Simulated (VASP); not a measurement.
VASP ran on this input.

**POSCAR**
```
TlBr
1.0
  3.9104678260   0.0000000000  -0.0097761696
  0.0000000000   3.9104678260   0.0000000000
 -0.0097761696   0.0000000000   3.9104678260
Tl Br
1 1
Direct
  0.0000000000   0.0000000000   0.0000000000
  0.5000000000   0.5000000000   0.5000000000
```

File KPOINTS:
```
Automatic mesh
0
Gamma
6 6 6
0 0 0
```

### INCAR
```
EDIFF  =  1E-7
ALGO  =  Normal   # blocked Davidson
PREC  =  Accurate
NSW  =  30
ISMEAR  =  0
IBRION  =  2   # conjugate gradients
LMAXMIX  =  4   # l cut-off of mixed one-centre charges
NELM  =  100
SIGMA  =  0.05   # width (eV)
ENCUT  =  480   # plane-wave cut-off (eV)
ISIF  =  2
EDIFFG  =  -0.01   # ionic stop
LREAL  =  .False.
GGA  =  PS   # PBEsol
SYSTEM  =  TlBr
LCHARG  =  .False.
LWAVE  =  .False.
LASPH  =  .True.   # aspherical one-centre terms
```

POTCAR, in this order: Tl_d Br (PBE.64 set). Program: vasp_std.

**Question.** Write an equivalent input for the unnamed code.

**Answer.** One equivalent input (not run):
Unnamed-code input:
```yaml
crystal:
  lattice:
    - [3.9104678, 0.0000000, -0.0097762]
    - [0.0000000, 3.9104678, 0.0000000]
    - [-0.0097762, 0.0000000, 3.9104678]
  atoms:
    - { symbol: Tl, position: [0.0000000, 0.0000000, 0.0000000] }
    - { symbol: Br, position: [0.5000000, 0.5000000, 0.5000000] }
kpoints:
  mp_grid: { grid: [6, 6, 6] }
hamiltonian:
  xc: pbesol
  pseudopotentials: { kind: paw }
scf:
  occupations: { method: gaussian, width: 0.05 }
  max_iter: 100
relax:
  max_steps: 30
  f_tol: 0.01
output: { forces: true, stress: true, eigenvalues: true }
```
The two are equivalent in intent, not identical: each code has its own PAW files, so the cut-off isn't converted (ENCUT is set for VASP's; basis.ecutwfc is left out, and the unnamed code then takes the one that its files recommend); the unnamed code stops its SCF on the density residual and VASP on the energy change (EDIFF).

The compound is TlBr in the CsCl type structure. This cell was strained or had an atom moved on purpose.
